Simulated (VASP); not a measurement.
# Si5I in VASP: work function with LDA

Aim: the work function of Si5I with LDA.

Everything below comes from runs of VASP 6.6.1. Logs are shortened: lines on timing, memory, paths and dates and some standing lists are left out, and cuts for length are marked.

## (1) The slab as given

The cell holds a slab with vacuum, 12 atoms: a = 3.821 Å, b = 3.821 Å, c = 32.178 Å, α = 90.00°, β = 90.00°, γ = 120.00°.

The cell was built by a generator and needn't be a form met in nature.

## (2) Work function, LDA

Input file INCAR:

```
SYSTEM = Si5I
  ALGO = Normal
  DIPOL = 0.5 0.5 0.500
  EDIFF = 1E-6
  ENCUT = 520
  IDIPOL = 3
  ISIF = 2
  ISMEAR = 0
  KPAR = 4
  LASPH = .TRUE.
  LCHARG = .TRUE.
  LDIPOL = .TRUE.
  LREAL = .FALSE.
  LVACPOTAV = .TRUE.
  LVHAR = .TRUE.
  LWAVE = .FALSE.
  NELM = 100
  PREC = Accurate
  SIGMA = 0.03
```

Input file KPOINTS:

```
k-points
0
G
  8 8 1
  0 0 0
```

Input file POSCAR:

```
Si5I                                    
1.0
    3.8205120900      0.0000000000      0.0000000000
   -1.9102560000      3.3086605700      0.0000000000
    0.0000000000      0.0000000000     32.1775610000
  Si              I             
    10     2
Direct
     0.0000000000000000    0.0000000000000000    0.2946207140106056
     0.6666669999999968    0.3333330000000032    0.3182126281339182
     0.6666669999999968    0.3333330000000032    0.3909696227290465
     0.3333330000000032    0.6666669999999968    0.4152019149867917
     0.3333330000000032    0.6666669999999968    0.4878981015619951
     0.0000000000000000    0.0000000000000000    0.5121049784380038
     0.0000000000000000    0.0000000000000000    0.5847980850132086
     0.6666669999999968    0.3333330000000032    0.6090303772709535
     0.6666669999999968    0.3333330000000032    0.6817873718660817
     0.3333330000000032    0.6666669999999968    0.7053792859893945
     0.3333330000000032    0.6666669999999968    0.7810445994449666
     0.0000000000000000    0.0000000000000000    0.2189554005550336
```

Potentials or basis: VASP PAW LDA potentials, release 64 (Si, I).

Run with:

```console
$ cat potpaw_LDA.64/Si/POTCAR potpaw_LDA.64/I/POTCAR > POTCAR
$ mpirun -np 4 vasp_std > vasp.out
```

OUTCAR:

```text
SYSTEM = Si5I
   EDIFF = 1E-6
   ENCUT = 520
   ISIF = 2
   ISMEAR = 0
   LASPH = .TRUE.
   LREAL = .FALSE.
   NELM = 100
   PREC = Accurate

 ion  position               nearest neighbor table
   1  0.000  0.000  0.295-   2 2.33   2 2.33   2 2.33  12 2.43
   2  0.667  0.333  0.318-   1 2.33   1 2.33   1 2.33   3 2.34
   3  0.667  0.333  0.391-   4 2.34   4 2.34   4 2.34   2 2.34
   4  0.333  0.667  0.415-   5 2.34   3 2.34   3 2.34   3 2.34
   5  0.333  0.667  0.488-   4 2.34   6 2.34   6 2.34   6 2.34
   6  0.000  0.000  0.512-   7 2.34   5 2.34   5 2.34   5 2.34
   7  0.000  0.000  0.585-   6 2.34   8 2.34   8 2.34   8 2.34
   8  0.667  0.333  0.609-   7 2.34   7 2.34   7 2.34   9 2.34
   9  0.667  0.333  0.682-  10 2.33  10 2.33  10 2.33   8 2.34
  10  0.333  0.667  0.705-   9 2.33   9 2.33   9 2.33  11 2.43
  11  0.333  0.667  0.781-  10 2.43
  12  0.000  0.000  0.219-   1 2.43

  LATTYP: Found a hexagonal cell.
 ALAT       =     3.8205120900
 C/A-ratio  =     8.4223162346

  Lattice vectors:

 A1 = (   3.8205120900,   0.0000000000,   0.0000000000)
 A2 = (  -1.9102560000,   3.3086605700,   0.0000000000)
 A3 = (   0.0000000000,   0.0000000000,  32.1775610000)

Analysis of symmetry for initial positions (statically):
=====================================================================
 Subroutine PRICEL returns:
 Original cell was already a primitive cell.

 Routine SETGRP: Setting up the symmetry group for a
 hexagonal supercell.

 Subroutine GETGRP returns: Found 12 space group operations
 (whereof  6 operations were pure point group operations)
 out of a pool of 24 trial point group operations.

The static configuration has the point symmetry C_3v.
 The point group associated with its full space group is D_3d.

Analysis of symmetry for dynamics (positions and initial velocities):
=====================================================================
 Subroutine PRICEL returns:
 Original cell was already a primitive cell.

 Routine SETGRP: Setting up the symmetry group for a
 hexagonal supercell.

 Subroutine GETGRP returns: Found 12 space group operations
 (whereof  6 operations were pure point group operations)
 out of a pool of 24 trial point group operations.

The dynamic configuration has the point symmetry C_3v.
 The point group associated with its full space group is D_3d.

 Subroutine INISYM returns: Found 12 space group operations
 (whereof  6 operations are pure point group operations),
 and found     1 'primitive' translations

----------------------------------------------------------------------------------------

                                     Primitive cell

  volume of cell :     406.7494

  direct lattice vectors                    reciprocal lattice vectors
     3.820512090  0.000000000  0.000000000     0.261745016  0.151118550  0.000000000
    -1.910256000  3.308660570  0.000000000     0.000000000  0.302237107  0.000000000
     0.000000000  0.000000000 32.177561000     0.000000000  0.000000000  0.031077557

  length of vectors
     3.820512090  3.820512106 32.177561000     0.302237109  0.302237107  0.031077557

  position of ions in fractional coordinates (direct lattice)
     0.000000000  0.000000000  0.294620714
     0.666667000  0.333333000  0.318212628
     0.666667000  0.333333000  0.390969623
     0.333333000  0.666667000  0.415201915
     0.333333000  0.666667000  0.487898102
     0.000000000  0.000000000  0.512104978
     0.000000000  0.000000000  0.584798085
     0.666667000  0.333333000  0.609030377
     0.666667000  0.333333000  0.681787372
     0.333333000  0.666667000  0.705379286
     0.333333000  0.666667000  0.781044599
     0.000000000  0.000000000  0.218955401

  ion indices of the primitive-cell ions
   primitive index   ion index
                 1           1
                 2           2
                 3           3
                 4           4
                 5           5
                 6           6
                 7           7
                 8           8
                 9           9
                10          10
                11          11
                12          12

----------------------------------------------------------------------------------------

 KPOINTS: k-points

Automatic generation of k-mesh.
 Grid dimensions read from file:
 generate k-points for:    8    8    1

 Generating k-lattice:

  Cartesian coordinates                     Fractional coordinates (reciprocal lattice)
     0.032718127  0.018889819  0.000000000     0.125000000  0.000000000  0.000000000
     0.000000000  0.037779638  0.000000000     0.000000000  0.125000000  0.000000000
     0.000000000  0.000000000  0.031077557     0.000000000  0.000000000  1.000000000

  Length of vectors
     0.037779639  0.037779638  0.031077557

  Shift w.r.t. Gamma in fractional coordinates (k-lattice)
     0.000000000  0.000000000  0.000000000

 Subroutine IBZKPT returns following result:
 ===========================================

 Found     10 irreducible k-points:

 Following reciprocal coordinates:
            Coordinates               Weight
  0.000000  0.000000  0.000000      1.000000
  0.125000 -0.000000  0.000000      6.000000
  0.250000 -0.000000  0.000000      6.000000
  0.375000 -0.000000  0.000000      6.000000
  0.500000 -0.000000  0.000000      3.000000
  0.125000  0.125000  0.000000      6.000000
  0.250000  0.125000  0.000000     12.000000
  0.375000  0.125000  0.000000     12.000000
  0.250000  0.250000  0.000000      6.000000
  0.375000  0.250000  0.000000      6.000000
   k-points           NKPTS =     10   k-points in BZ     NKDIM =     10   number of bands    NBANDS=     34
   number of dos      NEDOS =    301   number of ions     NIONS =     12
   total plane-waves  NPLWV = 188160
   dimension x,y,z NGX =    28 NGY =   28 NGZ =  240
   dimension x,y,z NGXF=    56 NGYF=   56 NGZF=  480
   ions per type =              10   2
   NGX,Y,Z   is equivalent  to a cutoff of  12.18, 12.18, 12.40 a.u.
   NGXF,Y,Z  is equivalent  to a cutoff of  24.37, 24.37, 24.80 a.u.
 SYSTEM =  Si5I
   PREC   = accura    normal or accurate (medium, high low for compatibility)
   ISTART =      0    job   : 0-new  1-cont  2-samecut
   ICHARG =      2    charge: 1-file 2-atom 10-const
   ISPIN  =      1    spin polarized calculation?
   LNONCOLLINEAR =      F non collinear calculations
   LSORBIT =      F    spin-orbit coupling
   LASPH  =      T    aspherical Exc in radial PAW
   ENCUT  =  520.0 eV  38.22 Ry    6.18 a.u.   7.10  7.10 59.83*2*pi/ulx,y,z
   NELM   =    100;   NELMIN=  2; NELMDL= -5     # of ELM steps
   EDIFF  = 0.1E-05   stopping-criterion for ELM
   LREAL  =      F    real-space projection
   EDIFFG = 0.1E-04   stopping-criterion for IOM
   NSW    =      0    number of steps for IOM
   IBRION =     -1    ionic relax: 0-MD 1-quasi-New 2-CG
   NFREE  =      0    steps in history (QN), initial steepest desc. (CG)
   ISIF   =      2    stress and relaxation
   ISYM   =      2    0-nonsym 1-usesym 2-fastsym
   POTIM  = 0.5000    time-step for ionic-motion
   TEBEG  =    0.0;   TEEND  =   0.0 temperature during run
   PSTRESS=    0.0 pullay stress
   NELECT =      54.0000    total number of electrons
   NUPDOWN=      -1.0000    fix difference up-down
   EMIN   =  10.00;   EMAX   =-10.00  energy-range for DOS
   EFERMI =   0.00;   METHOD = LEGACY
   ISMEAR =     0;   SIGMA  =   0.03  broadening in eV -4-tet -1-fermi 0-gaus
   EFERMI_NEDOS =   21; number of points for ismear=-14 and -15
   IALGO  =     38    algorithm
   IMIX   =      4    mixing-type and parameters
     AMIX     =   0.40;   BMIX     =  1.00
     AMIX_MAG =   1.60;   BMIX_MAG =  1.00
  volume/ion in A,a.u.               =      33.90       228.74
  Fermi-wavevector in a.u.,A,eV,Ry     =   0.835149  1.578202  9.489700  0.697473
  Thomas-Fermi vector in A             =   1.948659
   LORBIT       =      0    0 simple, 1 ext, 2 COOP (PROOUT), +10 PAW based schemes
   GGA     = CA    functional components
   LHFCALC =     F    Hartree Fock is set to
   AEXX    =    0.0000 exact exchange contribution
   IVDW    =     0    specifies the selected vdW correction
   LEPSILON=     F    determine dielectric tensor
   LRPA    =     F    only Hartree local field effects (RPA)
 non-spin polarized calculation
 Gauss-broadening in eV      SIGMA  =   0.03
  energy-cutoff  :      520.00
  volume of cell :      406.75
 maximum number of plane-waves:     11005
   NGX = 15   NGY = 15   NGZ =119

 number of electron      54.0000000 magnetization

 dipolmoment           0.000000      0.000000     -0.000419 electrons x Angstroem

 Free energy of the ion-electron system (eV)
  ---------------------------------------------------
  ext. energy  EPLUGINS =         0.00000000
  ---------------------------------------------------
  free energy    TOTEN  =       -63.86021246 eV

  energy without entropy =      -63.86021244  energy(sigma->0) =      -63.86021245

 E-fermi :   2.4307     XC(G=0):  -6.5870

 val. band max:        2.3308130426   @ k =   0.0000   0.0000   0.0000
 cond. band min:       2.5324128498   @ k =   0.5000  -0.0000   0.0000
 fundamental gap:      0.2015998072
 Fermi energy:         2.4307425790

 k-point     1 :       0.0000    0.0000    0.0000
  band No.  band energies     occupation
      1     -11.3237      2.00000
      2     -11.3177      2.00000
      3     -10.0478      2.00000
      4      -9.6650      2.00000
      5      -9.1016      2.00000
      6      -8.4695      2.00000
[... 26 lines left out ...]
     33       4.6355      0.00000
     34       4.6355      0.00000
[... 302 lines left out ...]
      4      -7.1071      2.00000
      5      -6.8881      2.00000
      6      -6.5962      2.00000
[... 26 lines left out ...]
     33       5.1503      0.00000
     34       5.6048      0.00000

------------------------ aborting loop because EDIFF is reached ----------------------------------------

  FORCE on cell =-STRESS in cart. coord.  units (eV):
  Direction    XX          YY          ZZ          XY          YZ          ZX
  --------------------------------------------------------------------------------------
  -------------------------------------------------------------------------------------
  Total        2.7907809      2.7907810     -0.0281527      0.0000000      0.0000000      0.0000000
  in kB       10.9928275     10.9928278     -0.1108928      0.0000001      0.0000000      0.0000000
  external PRESSURE =       7.2915875 kB  Pullay stress =       0.0000000 kB

 VOLUME and BASIS-vectors are now :
 -----------------------------------------------------------------------------
  energy-cutoff  :      520.00
  volume of cell :      406.75
      direct lattice vectors                 reciprocal lattice vectors
     3.820512090  0.000000000  0.000000000     0.261745016  0.151118550  0.000000000
    -1.910256000  3.308660570  0.000000000     0.000000000  0.302237107  0.000000000
     0.000000000  0.000000000 32.177561000     0.000000000  0.000000000  0.031077557

 POSITION                                       TOTAL-FORCE (eV/Angst)
 -----------------------------------------------------------------------------------
      0.00000      0.00000      9.48018         0.000000     -0.000000      0.000071
      1.91026      1.10289     10.23931        -0.000000      0.000000      0.001209
      1.91026      1.10289     12.58045         0.000000     -0.000000     -0.001597
     -0.00000      2.20577     13.36018         0.000000     -0.000000      0.003101
     -0.00000      2.20577     15.69937         0.000000      0.000000      0.000497
      0.00000      0.00000     16.47829        -0.000000     -0.000000     -0.000497
      0.00000      0.00000     18.81738        -0.000000      0.000000     -0.003101
      1.91026      1.10289     19.59711        -0.000000      0.000000      0.001597
      1.91026      1.10289     21.93825         0.000000     -0.000000     -0.001209
     -0.00000      2.20577     22.69739        -0.000000      0.000000     -0.000071
     -0.00000      2.20577     25.13211        -0.000000      0.000000      0.000957
      0.00000      0.00000      7.04545         0.000000     -0.000000     -0.000957
 -----------------------------------------------------------------------------------
    total drift:                                0.000978     -0.000565     -0.021482

  FREE ENERGIE OF THE ION-ELECTRON SYSTEM (eV)
  ---------------------------------------------------
  free  energy   TOTEN  =       -63.8602124585 eV

  energy  without entropy=      -63.8602124423  energy(sigma->0) =      -63.86021245

 vacuum level on the upper side and lower side of the slab         6.942         6.948
```

Run time: 2.1 min. Hardware: 4 MPI ranks of Intel Xeon Platinum 8375C at 2.90GHz (Ice Lake), shared host; peak memory 0.41 GiB.

What came out:

* Free energy: -63.8602 eV
* Largest force: 0.003 eV/Å
* Band gap on the k mesh: 0.20 eV, indirect (least direct gap 1.05 eV)
* Ionisation potential of the upper face: 4.61 eV

Forces on the atoms (eV/Å):
```
Si   0.000  0.000  0.000
Si   0.000  0.000  0.001
Si   0.000  0.000 -0.002
Si   0.000  0.000  0.003
Si   0.000  0.000  0.000
Si   0.000  0.000  0.000
Si   0.000  0.000 -0.003
Si   0.000  0.000  0.002
Si   0.000  0.000 -0.001
Si   0.000  0.000  0.000
I    0.000  0.000  0.001
I    0.000  0.000 -0.001
```

Caveat: spin-orbit coupling is left out, which moves the levels of the heavy elements.
